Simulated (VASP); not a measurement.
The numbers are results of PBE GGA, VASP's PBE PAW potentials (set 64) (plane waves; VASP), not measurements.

A VASP calculation is set up with these files.

### KPOINTS
```
Automatic mesh
0
Gamma
7 7 2
```

### POSCAR
```
MnAs
3.5399740
  1.0000000000   0.0000000000   0.0000000000
 -0.5000000000   0.8660252872   0.0000000000
  0.0000000000   0.0000000000   3.3736261905
Mn As
4 4
direct
  0.3333330000   0.6666670000   0.1250000000
  0.6666670000   0.3333330000   0.6250000000
  0.6666670000   0.3333330000   0.8750000000
  0.3333330000   0.6666670000   0.3750000000
  0.0000000000   0.0000000000   0.0000000000
  0.0000000000   0.0000000000   0.5000000000
  0.3333330000   0.6666670000   0.7500000000
  0.6666670000   0.3333330000   0.2500000000
```

INCAR:
```
SYSTEM = MnAs
PREC = Accurate; ENCUT = 345; LREAL = .False.
LASPH = .True.
EDIFF = 1E-6; NELM = 100; ALGO = Normal
LMAXMIX = 4
ISMEAR = 0; SIGMA = 0.272
GGA = PE
MAGMOM = 4*4.0 4*0.0
ISPIN = 2
ISIF = 2
LWAVE = .False.; LCHARG = .False.; LORBIT = 11
```

POTCAR, in this order: Mn_pv As (PBE.64 set). Program: vasp_std.

What VASP printed:

File OSZICAR:
```
       N       E                     dE             d eps       ncg     rms          rms(c)
DAV:   1     0.676407016423E+03    0.67641E+03   -0.31759E+04  3712   0.119E+03
DAV:   2    -0.272756993669E+01   -0.67913E+03   -0.63974E+03  3464   0.380E+02
DAV:   3    -0.592386979099E+02   -0.56511E+02   -0.54350E+02  3852   0.117E+02
DAV:   4    -0.610879797882E+02   -0.18493E+01   -0.18373E+01  3575   0.190E+01
DAV:   5    -0.611102131773E+02   -0.22233E-01   -0.22214E-01  3779   0.252E+00    0.256E+01
DAV:   6    -0.613225640206E+02   -0.21235E+00   -0.70283E+01  3638   0.609E+01    0.293E+01
DAV:   7    -0.552625189304E+02    0.60600E+01   -0.28034E+01  3412   0.434E+01    0.838E+00
DAV:   8    -0.557173660399E+02   -0.45485E+00   -0.22586E+00  3430   0.619E+00    0.455E+00
DAV:   9    -0.557960722970E+02   -0.78706E-01   -0.69579E-01  3579   0.503E+00    0.213E+00
DAV:  10    -0.557880230322E+02    0.80493E-02   -0.81569E-02  3498   0.178E+00    0.119E+00
DAV:  11    -0.557890427647E+02   -0.10197E-02   -0.22411E-02  3698   0.102E+00    0.392E-01
DAV:  12    -0.557900031111E+02   -0.96035E-03   -0.40841E-03  3694   0.292E-01    0.159E-01
DAV:  13    -0.557900283661E+02   -0.25255E-04   -0.31752E-04  4071   0.979E-02    0.687E-02
DAV:  14    -0.557901438270E+02   -0.11546E-03   -0.12229E-04  3451   0.459E-02    0.459E-02
DAV:  15    -0.557901534121E+02   -0.95850E-05   -0.11107E-05  3492   0.146E-02    0.288E-02
DAV:  16    -0.557901554411E+02   -0.20291E-05   -0.48771E-06  3163   0.102E-02    0.191E-02
DAV:  17    -0.557901566928E+02   -0.12517E-05   -0.43183E-06  2542   0.121E-02    0.595E-03
DAV:  18    -0.557901559444E+02    0.74841E-06   -0.13255E-06  1941   0.503E-03
   1 F= -.55790156E+02 E0= -.55676438E+02  d E =-.227436E+00  mag=    12.7234
```

OUTCAR:
```
------------------------ aborting loop because EDIFF is reached ----------------------------------------
  FORCE on cell =-STRESS in cart. coord.  units (eV):
  Direction    XX          YY          ZZ          XY          YZ          ZX
  --------------------------------------------------------------------------------------
  Total        2.2892654      2.2892648     -0.5220358      0.0000000      0.0000000      0.0000000
  in kB       28.2995141     28.2995064     -6.4533188      0.0000000      0.0000000      0.0000000
  external PRESSURE =      16.7152339 kB  Pullay stress =       0.0000000 kB
  volume of cell :      129.61
      direct lattice vectors                 reciprocal lattice vectors
     3.539974000  0.000000000  0.000000000     0.282487950  0.163094516  0.000000000
    -1.769987000  3.065707000  0.000000000     0.000000000  0.326189032  0.000000000
     0.000000000  0.000000000 11.942549000     0.000000000  0.000000000  0.083734218
 POSITION                                       TOTAL-FORCE (eV/Angst)
 -----------------------------------------------------------------------------------
     -0.00000      2.04381      1.49282         0.000000     -0.000000      0.026400
      1.76999      1.02190      7.46409        -0.000000      0.000000      0.026400
      1.76999      1.02190     10.44973         0.000000     -0.000000     -0.026400
     -0.00000      2.04381      4.47846        -0.000000     -0.000000     -0.026400
      0.00000      0.00000      0.00000        -0.000000     -0.000000      0.000000
      0.00000      0.00000      5.97127        -0.000000     -0.000000      0.000000
     -0.00000      2.04381      8.95691        -0.000000      0.000000      0.000000
      1.76999      1.02190      2.98564         0.000000     -0.000000      0.000000
 -----------------------------------------------------------------------------------
    total drift:                               -0.001163      0.000421     -0.000006
  FREE ENERGIE OF THE ION-ELECTRON SYSTEM (eV)
  ---------------------------------------------------
  free  energy   TOTEN  =       -55.7901559444 eV

  energy  without entropy=      -55.5627198109  energy(sigma->0) =      -55.67643788

 total charge

# of ion       s       p       d       tot
------------------------------------------
    1        0.285   6.237   5.079  11.602
    2        0.285   6.237   5.079  11.602
    3        0.285   6.237   5.079  11.602
    4        0.285   6.237   5.079  11.602
    5        1.225   1.555   0.053   2.834
    6        1.225   1.555   0.053   2.834
    7        1.229   1.536   0.057   2.822
    8        1.229   1.536   0.057   2.822
--------------------------------------------------
tot          6.049  31.132  20.538  57.720

 magnetization (x)

# of ion       s       p       d       tot
------------------------------------------
    1        0.050   0.025   3.133   3.208
    2        0.050   0.025   3.133   3.208
    3        0.050   0.025   3.133   3.208
    4        0.050   0.025   3.133   3.208
    5        0.011  -0.106   0.010  -0.086
    6        0.011  -0.106   0.010  -0.086
    7        0.012  -0.135   0.007  -0.115
    8        0.012  -0.135   0.007  -0.115
--------------------------------------------------
tot          0.246  -0.381  12.565  12.429
```
(Selected blocks of OUTCAR.)

### OUTCAR
```
 val. band max:        7.3301782581   @ k =   0.2857   0.0000   0.5000

 cond. band min:       7.3322796645   @ k =   0.4286   0.0000   0.0000


 Fermi energy:         7.3313603203

 spin component 1

 k-point     1 :       0.0000    0.0000    0.0000
  band No.  band energies     occupation
      1     -42.5609      1.00000
      2     -42.5609      1.00000
      3     -42.5606      1.00000
      4     -42.5606      1.00000
      5     -42.5584      1.00000
      6     -42.5584      1.00000
      7     -42.5579      1.00000
      8     -42.5579      1.00000
      9     -42.4992      1.00000
     10     -42.4932      1.00000
     11     -42.4697      1.00000
     12     -42.4638      1.00000
     13      -6.1477      1.00000
     14      -5.2853      1.00000
     15      -5.2849      1.00000
     16      -3.8685      1.00000
     17       0.3850      1.00000
     18       2.7916      1.00000
     19       2.9946      1.00000
     20       3.3602      1.00000
     21       3.3602      1.00000
     22       3.9020      1.00000
     23       3.9020      1.00000
     24       3.9233      1.00000
     25       3.9233      1.00000
     26       4.0834      1.00000
     27       4.5184      1.00000
     28       4.5184      1.00000
     29       4.5571      1.00000
     30       4.5571      1.00000
     31       4.7838      1.00000
     32       4.7838      1.00000
     33       5.0189      1.00000
     34       5.0189      1.00000
     35       5.1680      1.00000
     36       5.1680      1.00000
     37       5.7410      1.00000
     38       5.9536      1.00000
     39       6.2517      1.00000
     40       8.1269      0.00002
     41       8.5125      0.00000
     42       8.5125      0.00000
     43       9.6577      0.00000
     44       9.6578      0.00000
     45       9.7945      0.00000
     46       9.7946      0.00000
     47      10.7406      0.00000
     48      10.7406      0.00000
     49      12.0277      0.00000
...
```

At this cut-off the stress carries a Pulay error, which pulls relaxed volumes low. The moments were started parallel, and other spin orders were not tried in this run.

The structure was generated: MnAs was put into an ordered model structure, which need not be its known phase. The cell was not relaxed at this level. The run is one of a series of settings (ENCUT = 345 against the base run), some of them coarse on purpose.
